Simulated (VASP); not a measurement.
All values below come from RPBE GGA, VASP's PBE PAW potentials (set 64) (plane waves; VASP).

Input for VASP

### INCAR
```
SYSTEM = NbN
PREC = Accurate
ENCUT = 520
EDIFF = 1E-7
NELM = 100
ALGO = Normal
LREAL = .FALSE.
LASPH = .TRUE.
ISMEAR = -5
GGA = RP
LMAXMIX = 4
LWAVE = .FALSE.
LCHARG = .TRUE.
LORBIT = 11
NEDOS = 601
ISIF = 2
```

### KPOINTS
```
Automatic mesh
0
Gamma
16 16 16
0 0 0
```

POSCAR:
```
NbN
2.2193160
  0.0000000000   0.9999998514   0.9999998514
  0.9999998514   0.0000000000   0.9999998514
  0.9999998514   0.9999998514   0.0000000000
Nb N
1 1
Cart
  0.0000000000   0.0000000000   0.0000000000
  0.9999998514   0.9999998514   0.9999998514
```

POTCAR, in this order: Nb_sv N (PBE.64 set). Program: vasp_std.

Task: What will the output report for the number of irreducible k-points (NKPTS), largest plane-wave count, number of space-group operations, FFT grid (NGX, NGY, NGZ)?

Result: 
```yaml
number of irreducible k-points (NKPTS): 145
largest_plane_wave_count: 609
number_of_space_group_operations: 48
FFT grid (NGX, NGY, NGZ): 24 × 24 × 24
```

The compound is NbN in the rock salt structure, the cubic δ form, which competes with hexagonal ones. It was relaxed first. VASP warned that the highest band is occupied, so more bands are needed.
